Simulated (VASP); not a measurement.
Wanted: the native input for a VASP 6.6.1 run.

* Task: single point
* Functional: PBEsol
* Potentials or basis: VASP PAW PBE potentials, release 64 (B, Al, As)
* Cutoff: 520 eV
* k mesh: 4 × 4 × 4
* Occupations: fermi-dirac, width 0.039 eV
* Spin: no spin polarisation
* Dipole correction: no
* Further INCAR settings: ALGO = Normal; EDIFF = 1e-07; NBANDS = 16

The structure of AlBAs2 lies in POSCAR:

```
AlBAs2
1.0
    1.8471729056      1.0664657743      6.1909909150
   -1.8471729056      1.0664657743      6.1909909150
    0.0000000000     -2.1329315486      6.1909909150
B Al As
1 1 2
Direct
    0.9913913568     -0.0102696109     -0.0039214749
    0.5094561278      0.4775928411      0.4963482975
    0.3664379010      0.3581463112      0.3541469783
    0.8729955115      0.9046915156      0.8819300240
```

The cell was built by a generator and needn't be a form met in nature.

One way to write it, as run:

INCAR

```
ALGO = Normal
EDIFF = 1E-7
ENCUT = 520
GGA = PS
ISIF = 2
ISMEAR = -1
LASPH = True
LCHARG = False
LREAL = False
LWAVE = False
NBANDS = 16
NELM = 100
PREC = Accurate
SIGMA = 0.039
```

KPOINTS

```
k-points
0
Gamma
  4 4 4
```

Potentials or basis: VASP PAW PBE potentials, release 64 (B, Al, As).

Run with:

```sh
$ cat potpaw_PBE.64/B/POTCAR potpaw_PBE.64/Al/POTCAR potpaw_PBE.64/As/POTCAR > POTCAR
$ mpirun -np 1 vasp_std > vasp.out
```

It gave:

* Pressure: 0.4 GPa
* Largest force: 2.076 eV/Å
* Band gap on the k mesh: none (metal or under the smearing width)

Caveat: the k mesh is coarse (spacing up to 0.50 Å⁻¹), so the values aren't converged; the PAW data sets were made with another functional, which shifts forces and pressure a little.

Run time: 51 s on 1 thread of Intel(R) Xeon(R) 6975P-C (Granite Rapids) (shared host), peak memory 0.35 GiB.
